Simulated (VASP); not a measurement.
Calculation: PBE GGA + U (Dudarev), VASP's PBE PAW potentials (set 64) (plane waves; VASP).

The input files of a VASP run:

**KPOINTS**
```
Automatic mesh
0
Gamma
8 8 5
0 0 0
```

### INCAR
```
SYSTEM = MnAs
PREC = Accurate
ENCUT = 400
EDIFF = 1E-6
NELM = 100
ALGO = Normal
LREAL = .FALSE.
LASPH = .TRUE.
ISMEAR = 1
SIGMA = 0.1
GGA = PE
LMAXMIX = 4
ISPIN = 2
MAGMOM = 3.6 3.6 0.0 0.0
LORBIT = 10
LWAVE = .FALSE.
LCHARG = .FALSE.
ISIF = 2
LDAU = .TRUE.
LDAUTYPE = 2
LDAUL = 2 -1
LDAUU = 8.0 0
LDAUJ = 0 0
LDAUPRINT = 1
```

### POSCAR
```
MnAs
1
    1.8972000000    -3.2860460000     0.0000000000
    1.8972000000     3.2860460000     0.0000000000
    0.0000000000     0.0000000000     5.8140000000
Mn As
2 2
Direct
  0.0000000000   0.0000000000   0.5000000000
  0.0000000000   0.0000000000   0.0000000000
  0.3333330000   0.6666670000   0.2500000000
  0.6666670000   0.3333330000   0.7500000000
```

POTCAR, in this order: Mn_pv As (PBE.64 set). Program: vasp_std.

The moments were started parallel, and other spin orders were not tried in this run.

**Question.** Predict the energy per atom (σ→0), cell moment, pressure, band gap (on the k-mesh).

**Answer.** 
```yaml
energy per atom (σ→0): -5.375 eV/atom
cell_moment: 8.13 μB
band gap (on the k-mesh): none (metal, semimetal or under 0.01 eV)
pressure: 11.92 GPa
```

### OSZICAR
```
...
DAV:  10    -0.215002495488E+02    0.63266E-03   -0.37777E-02  3424   0.175E+00    0.423E-01
DAV:  11    -0.215015258443E+02   -0.12763E-02   -0.29796E-03  3584   0.407E-01    0.104E-01
DAV:  12    -0.215015562514E+02   -0.30407E-04   -0.28511E-04  3296   0.185E-01    0.460E-02
DAV:  13    -0.215015633837E+02   -0.71323E-05   -0.76827E-05  3540   0.454E-02    0.363E-02
DAV:  14    -0.215015671693E+02   -0.37856E-05   -0.62422E-06  3604   0.272E-02    0.130E-02
DAV:  15    -0.215015657734E+02    0.13959E-05   -0.27603E-06  2762   0.134E-02    0.425E-03
DAV:  16    -0.215015658420E+02   -0.68562E-07   -0.74290E-07  1680   0.603E-03
   1 F= -.21501566E+02 E0= -.21501436E+02  d E =-.390179E-03  mag=     8.1334
```

The compound is MnAs in the NiAs type structure. The cell was not relaxed at this level. The run is one of a series of settings (LDAU = .TRUE., LDAUJ = 0 0, LDAUL = 2 -1, LDAUTYPE = 2, LDAUU = 8.0 0 against the base run), some of them coarse on purpose.
